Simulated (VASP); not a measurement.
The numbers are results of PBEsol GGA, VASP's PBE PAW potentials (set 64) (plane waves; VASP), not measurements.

The input files of a VASP run:

KPOINTS:
```
Automatic mesh
0
Gamma
8 8 8
0 0 0
```

**POSCAR**
```
PbSe
1
    0.0000000000     2.8285427535     2.8285427535
    2.8285427535    -0.0000000000     2.8285427535
    2.8285427535     2.8285427535     0.0000000000
Pb Se
1 1
Direct
  1.0000000000   0.0000000000   1.0000000000
  0.5000000000   0.5000000000   0.5000000000
```

INCAR:
```
ALGO=Normal
EDIFF=1E-6
EDIFFG=-0.02
ENCUT=500
GGA=PS
IBRION=2
ISIF=3
ISMEAR=0
LASPH=.True.
LCHARG=.False.
LMAXMIX=4
LREAL=.False.
LWAVE=.False.
NELM=100
NSW=40
PREC=Accurate
PSTRESS=200
SIGMA=0.05
SYSTEM=PbSe
```

POTCAR, in this order: Pb_d Se (PBE.64 set). Program: vasp_std.

Question: Predict the energy per atom (σ→0), without the pressure–volume term.

Answer: 
```yaml
energy per atom (σ→0): -4.166 eV/atom
```

OSZICAR:
```
...
DAV:   6    -0.834481230651E+01    0.16188E+00   -0.33837E-01  1256   0.672E+00    0.247E+00
DAV:   7    -0.833257908336E+01    0.12233E-01   -0.94425E-02  1088   0.231E+00    0.947E-01
DAV:   8    -0.833211014239E+01    0.46894E-03   -0.87668E-03  1038   0.138E+00    0.116E-01
DAV:   9    -0.833205202394E+01    0.58118E-04   -0.68270E-04  1070   0.389E-01    0.622E-02
DAV:  10    -0.833205859718E+01   -0.65732E-05   -0.97535E-05  1014   0.114E-01    0.161E-02
DAV:  11    -0.833205748146E+01    0.11157E-05   -0.23587E-05  1138   0.718E-02    0.159E-02
DAV:  12    -0.833205668237E+01    0.79909E-06   -0.17640E-06   826   0.112E-02
   1 F= -.26821971E+01 E0= -.26821971E+01  d E =-.268220E+01
```

The compound is PbSe in the rock salt structure. It was relaxed first under an external pressure of 20 GPa, where rock salt is no longer the stable phase of PbSe; the cell's symmetry holds it in this structure. F and E0 in the last line of OSZICAR include the pressure–volume term, while the energies in the DAV lines don't.
